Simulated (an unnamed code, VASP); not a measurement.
# Cross-check of SnSe2 between VASP and the unnamed code, part 3 of 3

Aim: how closely do two programs agree when they are given the same cell, functional and k mesh? The cell is generated by rule, not measured, and may not be a known phase. The cell is taken from a series of runs on this material, whose earlier steps may have relaxed, scaled, displaced or heated it; both programs get it as it stands.

VASP 6.6.1 and the unnamed code.

So far: The structure; the unnamed code: zone-centre phonons, PBEsol; VASP: zone-centre phonons, PBEsol.

## (3) VASP: zone-centre phonons, PBEsol (continued)

Level of this step: PBEsol; plane waves and PAW (Sn_d, Se); invented cell (VASP).

Numbers of over 12 decimals in the logs are rounded to 6 here.

OUTCAR, selected parts (step 3):

```text
ion  position               nearest neighbor table
   1  0.000  0.000  0.000-   3 2.57   4 2.57   3 2.57   4 2.57
   2  0.500  0.500  0.500-   5 2.57   6 2.57   6 2.57   5 2.57
   3  0.000  0.500  0.850-   1 2.57   1 2.57
   4  0.500  0.000  0.150-   1 2.57   1 2.57
   5  0.000  0.500  0.350-   2 2.57   2 2.57
   6  0.500  0.000  0.650-   2 2.57   2 2.57

  LATTYP: Found a simple tetragonal cell.
 ALAT       =     3.9384490835
 C/A-ratio  =     2.7901567606

 Subroutine GETGRP returns: Found 16 space group operations
 (whereof  8 operations were pure point group operations)

The static configuration has the point symmetry D_2d.
 The point group associated with its full space group is D_4h.

 Found     63 irreducible k-points:

   k-points           NKPTS =     63   k-points in BZ     NKDIM =     63   number of bands    NBANDS=     32

   dimension x,y,z NGX =    30 NGY =   30 NGZ =   80
   dimension x,y,z NGXF=    60 NGYF=   60 NGZF=  160

   ENCUT  =  500.0 eV  36.75 Ry    6.06 a.u.   7.18  7.18 20.04*2*pi/ulx,y,z

   NELECT =      52.0000    total number of electrons

 k-points in reciprocal lattice and weights: Automatic mesh
   0.00000000  0.00000000  0.00000000       0.003
   0.10000000  0.00000000  0.00000000       0.010
   0.20000000  0.00000000  0.00000000       0.010
   0.30000000  0.00000000  0.00000000       0.010
   0.40000000  0.00000000  0.00000000       0.010
   0.50000000  0.00000000  0.00000000       0.005
   0.10000000  0.10000000  0.00000000       0.010
   0.20000000  0.10000000  0.00000000       0.020
   0.30000000  0.10000000  0.00000000       0.020
[...]
0.50000000  0.40000000  0.50000000       0.010
   0.50000000  0.50000000  0.50000000       0.003

 average (electrostatic) potential at core
       1-103.4462       2-103.4462       3 -54.2359       4 -54.2359       5 -54.2359
       6 -54.2359

 Eigenvectors and eigenvalues of the dynamical matrix
 ----------------------------------------------------

   1 f  =    7.761890 THz    48.769392 2PiTHz  258.908776 cm-1    32.100583 meV
             X         Y         Z           dx          dy          dz
      0.000000  0.000000  0.000000     0.000000    0.000000   -0.533644
      1.969225  1.969225  5.494445    -0.000000   -0.000000   -0.533644
      0.000000  1.969225  9.344644    -0.000000   -0.000000    0.328043
      1.969225  0.000000  1.644247    -0.000000   -0.000000    0.328043
      0.000000  1.969225  3.850198     0.000000    0.000000    0.328043
      1.969225  0.000000  7.138692     0.000000    0.000000    0.328043

   2 f  =    7.592664 THz    47.706112 2PiTHz  253.263993 cm-1    31.400719 meV
             X         Y         Z           dx          dy          dz
      0.000000  0.000000  0.000000     0.000000   -0.000000   -0.537360
      1.969225  1.969225  5.494445    -0.000000    0.000000    0.537360
      0.000000  1.969225  9.344644    -0.000000    0.000000    0.324995
      1.969225  0.000000  1.644247    -0.000000   -0.000000    0.324995
      0.000000  1.969225  3.850198     0.000000    0.000000   -0.324995
      1.969225  0.000000  7.138692    -0.000000   -0.000000   -0.324995

   3 f  =    6.219064 THz    39.075532 2PiTHz  207.445646 cm-1    25.719971 meV
             X         Y         Z           dx          dy          dz
      0.000000  0.000000  0.000000     0.097387   -0.404564    0.000000
      1.969225  1.969225  5.494445    -0.097387    0.404564    0.000000
      0.000000  1.969225  9.344644    -0.000468    0.555822    0.000000
      1.969225  0.000000  1.644247    -0.133797    0.001944   -0.000000
      0.000000  1.969225  3.850198     0.133797   -0.001944   -0.000000
      1.969225  0.000000  7.138692     0.000468   -0.555822    0.000000

   4 f  =    6.219064 THz    39.075532 2PiTHz  207.445646 cm-1    25.719971 meV
             X         Y         Z           dx          dy          dz
      0.000000  0.000000  0.000000    -0.404564   -0.097387    0.000000
      1.969225  1.969225  5.494445     0.404564    0.097387    0.000000
      0.000000  1.969225  9.344644     0.001944    0.133797   -0.000000
      1.969225  0.000000  1.644247     0.555822    0.000468    0.000000
      0.000000  1.969225  3.850198    -0.555822   -0.000468    0.000000
      1.969225  0.000000  7.138692    -0.001944   -0.133797    0.000000

   5 f  =    5.963528 THz    37.469953 2PiTHz  198.921891 cm-1    24.663160 meV
             X         Y         Z           dx          dy          dz
      0.000000  0.000000  0.000000    -0.412785   -0.147757   -0.000000
      1.969225  1.969225  5.494445    -0.412785   -0.147757   -0.000000
      0.000000  1.969225  9.344644    -0.015465    0.186884    0.000000
      1.969225  0.000000  1.644247     0.522093   -0.005536   -0.000000
      0.000000  1.969225  3.850198     0.522093   -0.005536   -0.000000
      1.969225  0.000000  7.138692    -0.015465    0.186884   -0.000000

   6 f  =    5.963528 THz    37.469953 2PiTHz  198.921891 cm-1    24.663160 meV
             X         Y         Z           dx          dy          dz
      0.000000  0.000000  0.000000    -0.147757    0.412785    0.000000
      1.969225  1.969225  5.494445    -0.147757    0.412785    0.000000
      0.000000  1.969225  9.344644    -0.005536   -0.522093    0.000000
      1.969225  0.000000  1.644247     0.186884    0.015465   -0.000000
      0.000000  1.969225  3.850198     0.186884    0.015465   -0.000000
      1.969225  0.000000  7.138692    -0.005536   -0.522093    0.000000

   7 f  =    5.467250 THz    34.351745 2PiTHz  182.367832 cm-1    22.610719 meV
             X         Y         Z           dx          dy          dz
      0.000000  0.000000  0.000000    -0.000000    0.000000   -0.000000
      1.969225  1.969225  5.494445    -0.000000    0.000000    0.000000
      0.000000  1.969225  9.344644    -0.000000   -0.000000   -0.500000
      1.969225  0.000000  1.644247     0.000000    0.000000    0.500000
      0.000000  1.969225  3.850198     0.000000   -0.000000    0.500000
      1.969225  0.000000  7.138692     0.000000   -0.000000   -0.500000

   8 f  =    5.284997 THz    33.206615 2PiTHz  176.288520 cm-1    21.856981 meV
             X         Y         Z           dx          dy          dz
      0.000000  0.000000  0.000000    -0.000000   -0.000000    0.000000
      1.969225  1.969225  5.494445    -0.000000   -0.000000    0.000000
      0.000000  1.969225  9.344644     0.000000    0.000000   -0.500000
      1.969225  0.000000  1.644247     0.000000    0.000000    0.500000
      0.000000  1.969225  3.850198     0.000000   -0.000000   -0.500000
      1.969225  0.000000  7.138692    -0.000000    0.000000    0.500000

   9 f  =    1.859059 THz    11.680811 2PiTHz   62.011527 cm-1     7.688446 meV
             X         Y         Z           dx          dy          dz
      0.000000  0.000000  0.000000    -0.114143   -0.258236   -0.000000
      1.969225  1.969225  5.494445     0.114143    0.258236   -0.000000
      0.000000  1.969225  9.344644     0.248284   -0.189926   -0.000000
      1.969225  0.000000  1.644247    -0.083950    0.561713   -0.000000
      0.000000  1.969225  3.850198     0.083950   -0.561713   -0.000000
      1.969225  0.000000  7.138692    -0.248284    0.189926   -0.000000

  10 f  =    1.859059 THz    11.680811 2PiTHz   62.011527 cm-1     7.688446 meV
             X         Y         Z           dx          dy          dz
      0.000000  0.000000  0.000000     0.258236   -0.114143    0.000000
      1.969225  1.969225  5.494445    -0.258236    0.114143    0.000000
      0.000000  1.969225  9.344644    -0.561713   -0.083950    0.000000
      1.969225  0.000000  1.644247     0.189926    0.248284    0.000000
      0.000000  1.969225  3.850198    -0.189926   -0.248284    0.000000
      1.969225  0.000000  7.138692     0.561713    0.083950    0.000000

  11 f  =    1.351944 THz     8.494512 2PiTHz   45.095984 cm-1     5.591187 meV
             X         Y         Z           dx          dy          dz
      0.000000  0.000000  0.000000    -0.127725   -0.275758    0.000000
      1.969225  1.969225  5.494445    -0.127725   -0.275758   -0.000000
      0.000000  1.969225  9.344644     0.251510   -0.201940    0.000000
      1.969225  0.000000  1.644247    -0.093534    0.543009    0.000000
      0.000000  1.969225  3.850198    -0.093534    0.543009    0.000000
      1.969225  0.000000  7.138692     0.251510   -0.201940   -0.000000

  12 f  =    1.351944 THz     8.494512 2PiTHz   45.095984 cm-1     5.591187 meV
             X         Y         Z           dx          dy          dz
      0.000000  0.000000  0.000000     0.275758   -0.127725    0.000000
      1.969225  1.969225  5.494445     0.275758   -0.127725   -0.000000
      0.000000  1.969225  9.344644    -0.543009   -0.093534    0.000000
      1.969225  0.000000  1.644247     0.201940    0.251510    0.000000
      0.000000  1.969225  3.850198     0.201940    0.251510   -0.000000
      1.969225  0.000000  7.138692    -0.543009   -0.093534   -0.000000

  13 f  =    1.197941 THz     7.526884 2PiTHz   39.959003 cm-1     4.954283 meV
             X         Y         Z           dx          dy          dz
      0.000000  0.000000  0.000000    -0.000000    0.000000   -0.459613
      1.969225  1.969225  5.494445     0.000000   -0.000000    0.459613
      0.000000  1.969225  9.344644    -0.000000    0.000000   -0.379971
      1.969225  0.000000  1.644247    -0.000000    0.000000   -0.379971
      0.000000  1.969225  3.850198     0.000000    0.000000    0.379971
      1.969225  0.000000  7.138692    -0.000000   -0.000000    0.379971
    [... 43 further lines ...]
      0.000000  1.969225  3.850198    -0.000000    0.000000    0.377343
      1.969225  0.000000  7.138692    -0.000000    0.000000    0.377343

 ELASTIC MODULI CONTR FROM IONIC RELAXATION (kBar)
 Direction    XX          YY          ZZ          XY          YZ          ZX
 --------------------------------------------------------------------------------
 XX        -267.6813     66.8562   -280.1923      0.0000      0.0000      0.0000
 YY          66.8562   -267.6813   -280.1923      0.0000     -0.0000      0.0000
 ZZ        -280.1923   -280.1923   -781.8520      0.0000      0.0000      0.0000
 XY           0.0000      0.0000      0.0000      0.0000      0.0000      0.0000
 YZ           0.0000     -0.0000      0.0000      0.0000   -375.3558     -0.0000
 ZX           0.0000      0.0000      0.0000      0.0000     -0.0000   -410.9071
 --------------------------------------------------------------------------------
```

## (4) Comparison

Known differences besides the potentials themselves: the data sets hold 92 valence electrons in the unnamed code (on its default PAW (the set named soft_2) files) and 52 in VASP; the cutoff is 420 eV in the unnamed code and 500 eV in VASP; the unnamed code makes its cores anew for this functional, VASP keeps those of its PBE data sets. Total energies have different zeros and are not compared.

Compared:

| quantity | unnamed code | VASP | difference |
| --- | --- | --- | --- |
| optical mode 1 to 2 (cm⁻¹) | 33.1 | 32.8 | +0.3 |
| optical mode 3 (cm⁻¹) | 41.1 | 40.0 | +1.1 |
| optical mode 4 to 5 (cm⁻¹) | 45.5 | 45.1 | +0.5 |
| optical mode 6 to 7 (cm⁻¹) | 62.0 | 62.0 | +0.03 % |
| optical mode 8 (cm⁻¹) | 175.8 | 176.3 | -0.28 % |
| optical mode 9 (cm⁻¹) | 181.4 | 182.4 | -0.53 % |
| optical mode 10 to 11 (cm⁻¹) | 198.7 | 198.9 | -0.10 % |
| optical mode 12 to 13 (cm⁻¹) | 207.2 | 207.4 | -0.13 % |
| optical mode 14 (cm⁻¹) | 252.8 | 253.3 | -0.17 % |
| optical mode 15 (cm⁻¹) | 258.1 | 258.9 | -0.30 % |

Modes are paired by rising frequency, not by their patterns, so a pair may set unlike modes beside each other; they are those without the splitting of longitudinal modes.

## (5) Results

```yaml
r_m_s_difference_of_the_optical_zone_centre_modes_each_program_s_sorted_by_frequency_zone_centre_phonons_pbesol: 0.52 cm⁻¹
difference_in_optical_mode_9_zone_centre_phonons_pbesol: -0.5 %
```

What this shows: The r.m.s. difference of the optical zone-centre modes, each program's sorted by frequency is 0.52 cm⁻¹ (zone-centre phonons, PBEsol). The data sets hold unlike numbers of valence electrons (92 in the unnamed code and 52 in VASP), so part of the differences may come from the potentials. Among the rows given in per cent, the largest difference of the zone-centre phonons, PBEsol pair is in optical mode 9, -0.5 %. Such differences can come from data sets, numerical settings and the points named under the comparisons, not from the functional's error against experiment.

What the underlying runs cost (DFPT phonons, PBEsol, SnSe2, 6 atoms, k-mesh 10×10×4), on shared hosts:

| program | cutoff | hardware | wall time |
| --- | --- | --- | --- |
| VASP | 500 eV | 2 MPI ranks of Intel Xeon 6975P-C (Granite Rapids) | not given |
| unnamed code | 420 eV | 4 threads of Arm Neoverse V1 | 3.2 min |

[Lines on the potential files, build, host, timing and source positions are cut from VASP's logs without a mark.]

[Logs are printed without paths, hosts, clocks, repeated set-up lines and the standing remarks that a program may print on its own settings, such as how far it seeks lower states.]

[Hosts, paths, dates, database ids (printed as entryN), source tags and the programs' standing remarks are cut or masked in the printed files.]

[VASP runs that did not converge can be left out without a line of their own.]
